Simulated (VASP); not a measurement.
# Ir(110) in VASP

Wanted: what it costs to take an electron out of Ir(110), held as cut.

Calculated with VASP 6.6.1; PBE; plane waves and PAW (Ir).

## (1) Set-up

The cell holds 7 atoms: 7 Ir. Cell: a = 3.840 Å, b = 2.715 Å, c = 26.146 Å, α = 90.0°, β = 90.0°, γ = 90.0°. Vacuum lies along c.

Coordinates:

```xyz
7
Lattice="3.8400 0.0000 0.0000 0.0000 2.7153 0.0000 0.0000 0.0000 26.1459" Properties=species:S:1:pos:R:3
Ir    0.0000    0.0000    9.0000
Ir    1.9200    1.3576   10.3576
Ir    0.0000    0.0000   11.7153
Ir    1.9200    1.3576   13.0729
Ir    0.0000    0.0000   14.4306
Ir    1.9200    1.3576   15.7882
Ir    0.0000    0.0000   17.1459
```

## (2) Vacuum level and density of states

A static run writes the electrostatic potential without exchange and correlation (LVHAR), which is flat in the vacuum and gives the level to count from. The dipole correction cancels the field that unlike faces would set up across the vacuum.

The input, INCAR:

```
SYSTEM = Ir
PREC = Normal
ENCUT = 300
EDIFF = 1E-06
NELM = 120
ISMEAR = -1
SIGMA = 0.1
LREAL = .FALSE.
ALGO = Fast
GGA = PE
NBANDS = 50
LASPH = .TRUE.
LORBIT = 11
LWAVE = .FALSE.
LCHARG = .TRUE.
IDIPOL = 3
LDIPOL = .TRUE.
DIPOL = 0.5 0.5 0.5
LVHAR = .TRUE.
LVACPOTAV = .TRUE.
LELF = .TRUE.
NEDOS = 1500
```

The input, POSCAR:

```
Ir
1.0
    3.8400000000      0.0000000000      0.0000000000
    0.0000000000      2.7152900398      0.0000000000
    0.0000000000      0.0000000000     26.1458701193
Ir
7
Direct
    0.0000000000      0.0000000000      0.3442226233
    0.5000000000      0.5000000000      0.3961484155
    0.0000000000      0.0000000000      0.4480742078
    0.5000000000      0.5000000000      0.5000000000
    0.0000000000      0.0000000000      0.5519257922
    0.5000000000      0.5000000000      0.6038515845
    0.0000000000      0.0000000000      0.6557773767
```

The input, KPOINTS:

```
Automatic mesh
0
Gamma
11 15 1
0 0 0
```

The input, KPOINTS_OPT:

```
Line mode
14
Line-mode
Reciprocal
  0.00000000   0.00000000   0.00000000 GAMMA
 -0.50000000   0.00000000   0.00000000 X

 -0.50000000   0.00000000   0.00000000 X
 -0.50000000  -0.50000000   0.00000000 S

 -0.50000000  -0.50000000   0.00000000 S
  0.00000000  -0.50000000   0.00000000 Y

  0.00000000  -0.50000000   0.00000000 Y
  0.00000000   0.00000000   0.00000000 GAMMA

  0.00000000   0.00000000   0.00000000 GAMMA
 -0.50000000  -0.50000000   0.00000000 S
```

Potentials, in the order of the species: Ir (PBE family, release 64).

The run is started by

```bash
mpirun -np 2 vasp_std
```

The log of the run:

```text
[banner, memory and clock lines left out]
running    2 mpi-ranks, on    1 nodes
 distrk:  each k-point on    2 cores,    1 groups
 distr:  one band on    1 cores,    2 groups

 POSCAR found type information on POSCAR Ir
 POSCAR found :  1 types and       7 ions
 LDA part: xc-table for (Slater+PW92), standard interpolation
 POSCAR, INCAR and KPOINTS ok, starting setup
 FFT: planning ... GRIDC
 FFT: planning ... GRID_SOFT
 FFT: planning ... GRID
 WAVECAR not read
 entering main loop
       N       E                     dE             d eps       ncg     rms          rms(c)
DAV:   1     0.435400404457E+03    0.43540E+03   -0.18997E+04  4840   0.700E+02
DAV:   2    -0.337389192157E+02   -0.46914E+03   -0.42110E+03  5060   0.294E+02
DAV:   3    -0.613010487915E+02   -0.27562E+02   -0.25765E+02  5664   0.700E+01
DAV:   4    -0.619534488823E+02   -0.65240E+00   -0.64515E+00  5768   0.116E+01
DAV:   5    -0.619678294781E+02   -0.14381E-01   -0.14367E-01  5840   0.146E+00    0.347E+01
RMM:   6    -0.597772524416E+02    0.21906E+01   -0.53035E+00  5212   0.142E+01    0.198E+01
RMM:   7    -0.890617776062E+02   -0.29285E+02   -0.28002E+01  7362   0.213E+01    0.468E+01
RMM:   8    -0.662626390575E+02    0.22799E+02   -0.45890E+00  5571   0.973E+00    0.212E+01
RMM:   9    -0.600923004165E+02    0.61703E+01   -0.71035E+00  6101   0.118E+01    0.120E+01
RMM:  10    -0.582004988883E+02    0.18918E+01   -0.12929E+00  5466   0.557E+00    0.228E+00
RMM:  11    -0.581906119468E+02    0.98869E-02   -0.44772E-01  5605   0.241E+00    0.201E+00
RMM:  12    -0.581695305617E+02    0.21081E-01   -0.10559E-01  5466   0.178E+00    0.137E+00
RMM:  13    -0.581637191682E+02    0.58114E-02   -0.28209E-02  5546   0.610E-01    0.909E-01
RMM:  14    -0.581684692574E+02   -0.47501E-02   -0.44813E-03  5425   0.295E-01    0.970E-01
RMM:  15    -0.581643213450E+02    0.41479E-02   -0.15700E-03  5518   0.180E-01    0.559E-01
RMM:  16    -0.581626451670E+02    0.16762E-02   -0.98768E-04  5518   0.992E-02    0.271E-01
RMM:  17    -0.581625718947E+02    0.73272E-04   -0.15771E-04  5987   0.510E-02    0.212E-01
RMM:  18    -0.581623565660E+02    0.21533E-03   -0.14682E-04  5618   0.491E-02    0.847E-02
RMM:  19    -0.581623525273E+02    0.40387E-05   -0.10108E-04  5565   0.296E-02    0.337E-02
RMM:  20    -0.581623826705E+02   -0.30143E-04   -0.20071E-05  5616   0.227E-02    0.187E-02
RMM:  21    -0.581624016671E+02   -0.18997E-04   -0.10903E-05  5714   0.150E-02    0.233E-02
RMM:  22    -0.581624238853E+02   -0.22218E-04   -0.43656E-06  4856   0.106E-02    0.948E-03
RMM:  23    -0.581624402539E+02   -0.16369E-04   -0.17493E-06  4171   0.435E-03    0.445E-03
RMM:  24    -0.581624599090E+02   -0.19655E-04   -0.11543E-06  4199   0.370E-03    0.412E-03
RMM:  25    -0.581624672328E+02   -0.73239E-05   -0.50660E-07  3927   0.334E-03    0.199E-03
RMM:  26    -0.581624698602E+02   -0.26274E-05   -0.23556E-07  3749   0.226E-03    0.137E-03
RMM:  27    -0.581624713835E+02   -0.15233E-05   -0.93577E-08  3470   0.137E-03    0.118E-03
RMM:  28    -0.581624725318E+02   -0.11482E-05   -0.39055E-08  2650   0.101E-03    0.548E-04
RMM:  29    -0.581624731033E+02   -0.57150E-06   -0.12549E-08  2154   0.753E-04
|                                                                             |
|           W    W    AA    RRRRR   N    N  II  N    N   GGGG   !!!           |
|           W    W   A  A   R    R  NN   N  II  NN   N  G    G  !!!           |
|           W    W  A    A  R    R  N N  N  II  N N  N  G       !!!           |
|           W WW W  AAAAAA  RRRRR   N  N N  II  N  N N  G  GGG   !            |
|           WW  WW  A    A  R   R   N   NN  II  N   NN  G    G                |
|           W    W  A    A  R    R  N    N  II  N    N   GGGG   !!!           |
|                                                                             |
|     Did not find any points to average over, which means that no vacuum     |
|     field-free region was found. Please increase the size of  your cell     |
|     in the dimension of the dipole correction to obtain accurate            |
|     workfunction values.                                                    |
|                                                                             |

   1 F= -.58162473E+02 E0= -.58016761E+02  d E =-.291424E+00
 Start KPOINTS_OPT (optional k-point list driver)
k-point batch [1-48\70]
       N       E                     dE             ncg
DAV:   1     0.140018548927E+05   -0.52109E+05     4840
DAV:   2    -0.801454085407E+04   -0.22016E+05     5162
DAV:   3    -0.925880120380E+04   -0.12443E+04     5488
DAV:   4    -0.928628340590E+04   -0.27482E+02     5818
DAV:   5    -0.928692710610E+04   -0.64370E+00     5598
DAV:   6    -0.928695465342E+04   -0.27547E-01     6168
DAV:   7    -0.928695571126E+04   -0.10578E-02     5576
DAV:   8    -0.928695576722E+04   -0.55958E-04     5198
DAV:   9    -0.928695576983E+04   -0.26157E-05     3574
DAV:  10    -0.928695577017E+04   -0.33551E-06     3014
k-point batch [49-70\70]
       N       E                     dE             ncg
DAV:   1     0.565359309557E+05   -0.11094E+05     2224
DAV:   2     0.461317326955E+05   -0.10404E+05     2380
DAV:   3     0.456012297099E+05   -0.53050E+03     2510
DAV:   4     0.455913613907E+05   -0.98683E+01     2658
DAV:   5     0.455911158373E+05   -0.24555E+00     2636
DAV:   6     0.455911054883E+05   -0.10349E-01     2736
DAV:   7     0.455911050374E+05   -0.45098E-03     2612
DAV:   8     0.455911050140E+05   -0.23416E-04     2430
DAV:   9     0.455911050130E+05   -0.96332E-06     1580
```

It took 88 s on 2 MPI ranks of Intel Xeon 6975P-C (Granite Rapids), shared host; peak memory 0.57 GiB.

The logs omit lines about the potential files and the build; timing stands in the text.

From OUTCAR (step 2):

```text
ion  position               nearest neighbor table
   1  0.000  0.000  0.344-   2 2.72   2 2.72   2 2.72   2 2.72   3 2.72
   2  0.500  0.500  0.396-   1 2.72   1 2.72   1 2.72   1 2.72   4 2.72   3 2.72   3 2.72   3 2.72
                             3 2.72
   3  0.000  0.000  0.448-   5 2.72   4 2.72   4 2.72   4 2.72   4 2.72   1 2.72   2 2.72   2 2.72
                             2 2.72   2 2.72
   4  0.500  0.500  0.500-   3 2.72   5 2.72   3 2.72   5 2.72   3 2.72   5 2.72   3 2.72   5 2.72
                             2 2.72   6 2.72
   5  0.000  0.000  0.552-   3 2.72   4 2.72   4 2.72   4 2.72   4 2.72   7 2.72   6 2.72   6 2.72
                             6 2.72   6 2.72
   6  0.500  0.500  0.604-   7 2.72   7 2.72   7 2.72   7 2.72   4 2.72   5 2.72   5 2.72   5 2.72
                             5 2.72
   7  0.000  0.000  0.656-   6 2.72   6 2.72   6 2.72   6 2.72   5 2.72

  LATTYP: Found a simple orthorhombic cell.
 ALAT       =     2.7152900398
 B/A-ratio  =     1.4142135624
 C/A-ratio  =     9.6291260735

 Subroutine GETGRP returns: Found  8 space group operations
 (whereof  8 operations were pure point group operations)

The static configuration has the point symmetry D_2h.

 Found     48 irreducible k-points:

   k-points           NKPTS =     48   k-points in BZ     NKDIM =     48   number of bands    NBANDS=     50

   dimension x,y,z NGX =    16 NGY =   12 NGZ =  112
   dimension x,y,z NGXF=    32 NGYF=   24 NGZF=  224

   ENCUT  =  300.0 eV  22.05 Ry    4.70 a.u.   5.42  3.83 36.92*2*pi/ulx,y,z

   NELECT =      63.0000    total number of electrons

 k-points in reciprocal lattice and weights: Automatic mesh
   0.00000000  0.00000000  0.00000000       0.006
   0.09090909  0.00000000  0.00000000       0.012
   0.18181818  0.00000000  0.00000000       0.012
   0.27272727  0.00000000  0.00000000       0.012
   0.36363636  0.00000000  0.00000000       0.012
   0.45454545  0.00000000  0.00000000       0.012
   0.00000000  0.06666667  0.00000000       0.012
   0.09090909  0.06666667  0.00000000       0.024
   0.18181818  0.06666667  0.00000000       0.024
[...]
0.36363636  0.46666667  0.00000000       0.024
   0.45454545  0.46666667  0.00000000       0.024

 dipolmoment           0.000000      0.000000     -0.000000 electrons x Angstroem

 average (electrostatic) potential at core
       1 -57.6872       2 -58.4909       3 -58.6050       4 -58.5086       5 -58.6050
       6 -58.4909       7 -57.6872

 E-fermi :   0.5262

 k-point     1 :       0.0000    0.0000    0.0000
  band No.  band energies     occupation
    ...
     29      -0.4558      1.99989
     30      -0.3056      1.99951
     31      -0.1754      1.99821
     32      -0.0333      1.99259
     33       0.6075      0.61433
     34       0.7680      0.16353
     35       1.0338      0.01241
     36       1.0524      0.01031
     37       1.2469      0.00148
     38       1.5569      0.00007
    ...

 k-point     2 :       0.0909    0.0000    0.0000
  band No.  band energies     occupation
    ...
     29      -0.4453      1.99988
     30      -0.2776      1.99935
     31      -0.0064      1.99032
     32       0.0012      1.98955
     33       0.4551      1.34121
     34       0.8809      0.05600
     35       0.9886      0.01942
     36       1.0205      0.01415
     37       1.1689      0.00323
     38       1.6229      0.00003
    ...

 k-point     3 :       0.1818    0.0000    0.0000
  band No.  band energies     occupation
    ...
     30      -0.3977      1.99981
     31       0.1089      1.96964
     32       0.3010      1.80949
     33       0.4061      1.53723
     34       0.4719      1.26477
     35       0.9939      0.01843
     36       1.0875      0.00727
     37       1.2539      0.00138
     38       1.6257      0.00003
     39       1.6820      0.00002
    ...

  Total       -1.8269452     -3.0650436     -3.1222189      0.0000000      0.0000000      0.0000000
  in kB      -10.7370645    -18.0134414    -18.3494639      0.0000000      0.0000000      0.0000000
  external PRESSURE =     -15.6999899 kB  Pullay stress =       0.0000000 kB

  energy-cutoff  :      300.00
  volume of cell :      272.62
      direct lattice vectors                 reciprocal lattice vectors
     3.840000000  0.000000000  0.000000000     0.260416667  0.000000000  0.000000000
     0.000000000  2.715290040  0.000000000     0.000000000  0.368284782  0.000000000
     0.000000000  0.000000000 26.145870119     0.000000000  0.000000000  0.038246958

 POSITION                                       TOTAL-FORCE (eV/Angst)
 -----------------------------------------------------------------------------------
      0.00000      0.00000      9.00000         0.000000     -0.000000      1.082754
      1.92000      1.35765     10.35765         0.000000      0.000000     -1.090828
      0.00000      0.00000     11.71529         0.000000     -0.000000     -0.114615
      1.92000      1.35765     13.07294         0.000000      0.000000      0.000000
      0.00000      0.00000     14.43058         0.000000      0.000000      0.114615
      1.92000      1.35765     15.78823        -0.000000      0.000000      1.090828
      0.00000      0.00000     17.14587         0.000000      0.000000     -1.082754
 -----------------------------------------------------------------------------------
    total drift:                                0.000000      0.000000     -0.000000

  FREE ENERGIE OF THE ION-ELECTRON SYSTEM (eV)
  ---------------------------------------------------
  free  energy   TOTEN  =       -58.1624731033 eV

  energy  without entropy=      -57.8710486949  energy(sigma->0) =      -58.01676090

 vacuum level on the upper side and lower side of the slab         5.559         5.559

 total charge
# of ion       s       p       d       tot
------------------------------------------
    1        0.633   0.435   6.934   8.001
    2        0.667   0.696   6.901   8.264
    3        0.674   0.734   6.959   8.367
    4        0.674   0.730   6.984   8.387
    5        0.674   0.734   6.959   8.367
    6        0.667   0.696   6.901   8.264
    7        0.633   0.435   6.934   8.001
--------------------------------------------------
tot          4.621   4.460  48.570  57.651

[... 3 further parts left out ...]
```

This run has no spin polarisation. Its electron count is odd, so without a moment it is a metal by construction.

Numbers from this step:

```yaml
electronic_steps: 29
electrons: 63
free_energy_toten: -58.1625 eV
energy_at_zero_smearing: -58.0168 eV
fermi_energy: 0.5262 eV
metallic: yes
dos_at_the_fermi_level: 8.847 states/eV/cell
dipole_moment: 0, 0, 0 e·Å
vacuum_levels: 5.559, 5.559 eV
work_functions_of_the_upper_and_lower_face: 5.033, 5.033 eV
```

The electronic bands at the labelled points (eV, zero at the Fermi level; # counts the bands kept):

| point | #29 | #30 | #31 | #32 | #33 | #34 | #35 | #36 |
| --- | --- | --- | --- | --- | --- | --- | --- | --- |
| Γ | -0.98 | -0.83 | -0.70 | -0.56 | 0.08 | 0.24 | 0.51 | 0.53 |
| 0.54 of the way | -0.81 | -0.61 | -0.47 | -0.29 | -0.23 | 0.17 | 0.47 | 0.56 |
| X | -0.81 | -0.48 | -0.03 | 0.01 | 0.19 | 0.35 | 0.36 | 0.36 |
| 0.54 of the way | -1.15 | -0.95 | -0.56 | -0.38 | -0.32 | 0.09 | 0.35 | 0.62 |
| S | 0.58 | 0.81 | 0.82 | 0.89 | 0.91 | 0.96 | 1.15 | 1.18 |
| 0.46 of the way | -0.02 | 0.06 | 0.93 | 0.95 | 1.00 | 1.16 | 1.21 | 2.48 |
| Y | 0.46 | 0.54 | 0.67 | 0.74 | 1.14 | 1.22 | 1.36 | 2.22 |
| 0.54 of the way | -0.80 | -0.67 | -0.54 | -0.37 | -0.11 | 0.01 | 0.36 | 0.65 |
| Γ | -0.98 | -0.83 | -0.70 | -0.56 | 0.08 | 0.24 | 0.51 | 0.53 |
| 0.54 of the way | -1.15 | -0.59 | -0.49 | -0.39 | -0.06 | 0.51 | 0.61 | 0.66 |
| S | 0.58 | 0.81 | 0.82 | 0.89 | 0.91 | 0.96 | 1.15 | 1.18 |

The density of states has structure finer than the step of the table below, so its rows give means over 1 eV, whole bins alone (the curve runs from -11.6 to 7.89 eV). Peaks (eV: height): total -6.2: 7.66, -4.4: 9.78, -3.4: 12.4, 0.6: 10.9; Ir s -7.3: 1.42, 7.0: 0.754; Ir p -4.4: 0.876, -3.4: 0.979, 4.3: 0.776, 5.8: 0.666; Ir d -3.4: 10.3, 0.6: 9.60.

Means over bins of 0.078 eV. The density of states by energy, zero at the Fermi level; means over each step; values in states/eV/cell:

| energy (eV) | total | Ir s | Ir p | Ir d |
| --- | --- | --- | --- | --- |
| -11 | 0.0251 | 0.0208 | 7.3e-4 | 4.9e-5 |
| -10 | 0.305 | 0.242 | 0.0178 | 0.00370 |
| -9 | 0.650 | 0.455 | 0.0672 | 0.0396 |
| -8 | 1.70 | 0.780 | 0.161 | 0.576 |
| -7 | 5.53 | 1.17 | 0.370 | 3.48 |
| -6 | 6.81 | 0.713 | 0.481 | 5.05 |
| -5 | 7.11 | 0.334 | 0.598 | 5.53 |
| -4 | 9.45 | 0.299 | 0.783 | 7.64 |
| -3 | 9.80 | 0.232 | 0.826 | 8.03 |
| -2 | 8.35 | 0.152 | 0.497 | 7.00 |
| -1 | 8.53 | 0.128 | 0.433 | 7.23 |
| 0 | 9.04 | 0.143 | 0.375 | 7.79 |
| 1 | 7.84 | 0.173 | 0.296 | 6.85 |
| 2 | 2.21 | 0.195 | 0.365 | 1.30 |
| 3 | 2.31 | 0.246 | 0.537 | 1.08 |
| 4 | 2.30 | 0.258 | 0.626 | 0.899 |
| 5 | 2.23 | 0.276 | 0.501 | 0.640 |
| 6 | 3.27 | 0.331 | 0.596 | 0.579 |
| 7 | 3.90 | 0.624 | 0.505 | 0.623 |

The planar average of the electrostatic potential oscillates, so the rows of the table below give means over windows of 1.4 Å about each position, cut where the curve ends. Its maxima inside the range that stand out by 2 % of the span (Å: eV): 9.6: -8.94, 11.1: -9.60, 12.4: -9.61, 13.8: -9.61, 15.1: -9.60, 16.6: -8.94. Its minima: 9.1: -9.92, 10.4: -11.1, 11.7: -11.2, 13.1: -11.2, 14.5: -11.2, 15.8: -11.1, 17.0: -9.92.

Zero at the Fermi level. Table of planar average of the electrostatic potential by height; means over each step:

| height (Å) | planar average of the electrostatic potential (eV) |
| --- | --- |
| 0.70 | 5.03 |
| 2.10 | 5.03 |
| 3.50 | 5.03 |
| 4.90 | 5.03 |
| 6.30 | 4.97 |
| 7.70 | 2.59 |
| 9.10 | -8.45 |
| 10.50 | -10.2 |
| 11.90 | -10.3 |
| 13.30 | -10.3 |
| 14.70 | -10.4 |
| 16.10 | -10.00 |
| 17.50 | -5.62 |
| 18.90 | 4.29 |
| 20.30 | 5.02 |
| 21.70 | 5.03 |
| 23.10 | 5.03 |
| 24.50 | 5.03 |
| 25.90 | 5.03 |

Density of states in the PAW spheres, an atom over height of the layer and energy from the Fermi level.

Ten even steps from '_' (0.08 states/eV) to '@' (1.76 states/eV), each cell a mean:
```
%%##******##%%
@@**==++==**@@
@@++==++==++@@
@@==========@@
%%++++++++++%%
%%++++++++++%%
@@++======++@@
##==========##
**++++==++++**
%%%%%%%%%%%%%%
##%%%%@@%%%%##
++**********++
++##******##++
++##++**++##++
::++======++::
::++======++::
::++++==++++::
::++##++##++::
..==##**##==..
__--++++++--__
__::======::__
__..........__
```
Columns: height of the layer (Å) from 9 to 17.1; rows upwards: energy from the Fermi level (eV) from -7.9 to 0.5.

Force by atom:

| atom | x (eV/Å) | y (eV/Å) | z (eV/Å) | size |
| --- | --- | --- | --- | --- |
| Ir1 | 0.00 | 0.00 | 1.08 | 1.08 |
| Ir2 | 0.00 | 0.00 | -1.09 | 1.09 |
| Ir3 | 0.00 | 0.00 | -0.11 | 0.11 |
| Ir4 | 0.00 | 0.00 | 0.00 | 0.00 |
| Ir5 | 0.00 | 0.00 | 0.11 | 0.11 |
| Ir6 | 0.00 | 0.00 | 1.09 | 1.09 |
| Ir7 | 0.00 | 0.00 | -1.08 | 1.08 |

Electrostatic potential energy in the ca plane at fractional y = 0.000, with atoms of Ir within 0.2 Å of it. With pseudopotentials it is smooth inside the atoms' cores, unlike the true potential.

Values in eV, 6 rows by 16 columns, each cell a mean:
```
  5   3 -25 -34  -4 -36 -24  -9 -41 -13 -18 -38  -3   5   6   6
  5   4  -3  -6   0  -7  -4  -1  -9  -1  -2  -7   3   5   6   6
  6   5   4   2  -1   2   1  -1   2   0   1   4   5   6   6   6
  6   5   3   2  -1   1   0   0   1   0   1   3   5   5   6   6
  5   4  -9 -13   0 -15  -9  -2 -18  -4  -6 -16   1   5   6   6
  5   2 -30 -39  -6 -41 -29 -12 -46 -16 -22 -43  -5   5   6   6
```
Columns run along c (16.0 Å, from fractional 0.24 to 0.85 of the cell; values clipped at the 3rd and 97th percentile), rows up along a (3.8 Å). Atoms in or near the plane, at fractional coordinates: Ir at (0.34, 0.00), Ir at (0.45, 0.00), Ir at (0.55, 0.00), Ir at (0.66, 0.00).

Valence density in the ca plane at fractional y = 0.000, with atoms of Ir within 0.2 Å of it. It is the smooth field of the valence electrons, not physical close to the nuclei.

Ten even steps from '0' (0.0 e/Å³) to '9' (2.6 e/Å³), each cell a mean:
```
00000147874212588531236874213588620000000000
00000024542111355321124542112355310000000000
00000001221111122111111221111121100000000000
00000000001111100111111011111100000000000000
00000000001111000011110001111000000000000000
00000000001111100011110001111000000000000000
00000000111111111111111111111111000000000000
00000012332111233211113332111233200000000000
00000135763112466421135753112466520000000000
00000148985213599631247974213699630000000000
```
Columns run along c (16.0 Å, from fractional 0.24 to 0.85 of the cell), rows up along a (3.8 Å). Atoms in or near the plane, at fractional coordinates: Ir at (0.34, 0.00), Ir at (0.45, 0.00), Ir at (0.55, 0.00), Ir at (0.66, 0.00).

ELF in the ca plane at fractional y = 0.000, with atoms of Ir within 0.2 Å of it. It is the smooth field of the valence electrons, not physical close to the nuclei.

Values, 6 rows by 16 columns, each cell a mean:
```
0.03 0.15 0.15 0.15 0.31 0.11 0.21 0.30 0.08 0.26 0.25 0.09 0.21 0.06 0.01 0.00
0.02 0.11 0.23 0.32 0.31 0.30 0.31 0.32 0.29 0.31 0.32 0.27 0.16 0.04 0.00 0.00
0.01 0.06 0.15 0.27 0.34 0.22 0.28 0.33 0.19 0.32 0.31 0.19 0.09 0.02 0.00 0.00
0.01 0.07 0.18 0.29 0.33 0.25 0.29 0.32 0.23 0.32 0.31 0.22 0.11 0.03 0.00 0.00
0.02 0.13 0.23 0.29 0.30 0.27 0.29 0.31 0.26 0.30 0.31 0.23 0.18 0.05 0.01 0.00
0.03 0.16 0.11 0.10 0.34 0.06 0.18 0.31 0.03 0.25 0.23 0.03 0.21 0.06 0.01 0.00
```
Columns run along c (16.0 Å, from fractional 0.24 to 0.85 of the cell), rows up along a (3.8 Å). Atoms in or near the plane, at fractional coordinates: Ir at (0.34, 0.00), Ir at (0.45, 0.00), Ir at (0.55, 0.00), Ir at (0.66, 0.00).

The map of layer states is cut here 0.5 eV above the Fermi level, so it leaves out the states above that.

The vacuum level lies 5.03 eV above the Fermi level at the upper face; both faces agree, as the slab has next to no dipole.

The program found no field-free point at its default tolerance, but its printed level agrees with the flat part of the planar average.

On this mesh the fine structure of the density of states is sampling noise, and high empty states may be cut by the number of bands.

[end of part 1 of 2]

[Lines on the potential files, build, host, timing and source positions are cut from VASP's logs without a mark.]

[Logs are printed without paths, hosts, clocks, repeated set-up lines and the standing remarks that a program may print on its own settings, such as how far it seeks lower states.]

[Hosts, paths, dates, database ids (printed as entryN), source tags and the programs' standing remarks are cut or masked in the printed files.]

[Runs that stopped without an error message from VASP are left out.]

[In band tables of VASP the shares of atoms and orbitals are scaled to a sum of 1 inside the atoms' spheres.]
